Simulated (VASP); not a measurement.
Here is the system:

```yaml
crystal:
  lattice:
    - [0.00000, 2.24371, 2.24371]
    - [2.24371, 0.00000, 2.24371]
    - [2.24371, 2.24371, 0.00000]
  atoms:
    - { symbol: Al, position: [0.00000, 0.00000, 0.00000] }
    - { symbol: N, position: [0.25000, 0.25000, 0.25000] }
```

Calculation: PBE GGA, VASP's PBE PAW potentials (set 64) (plane waves; VASP). Numerical set-up: 520 eV cut-off, 10×10×10 Γ-centred mesh, Gaussian smearing of 0.050 eV, potentials Al N.

Task: The job: AlN (zinc blende), 2 atoms, PBE, static run, 520 eV, 10×10×10 Γ-centred mesh. Roughly how much core time does it take on a busy server core?

Result: About 5 core-seconds (one run on a shared machine, a rough figure). It had 47 irreducible k-points, 8 bands, up to 620 plane waves and 13 electronic steps.

The compound is AlN in the zinc blende structure, a metastable form; wurtzite is the usual one. This cell is one point of a volume scan, at 1.06 of the reference volume.
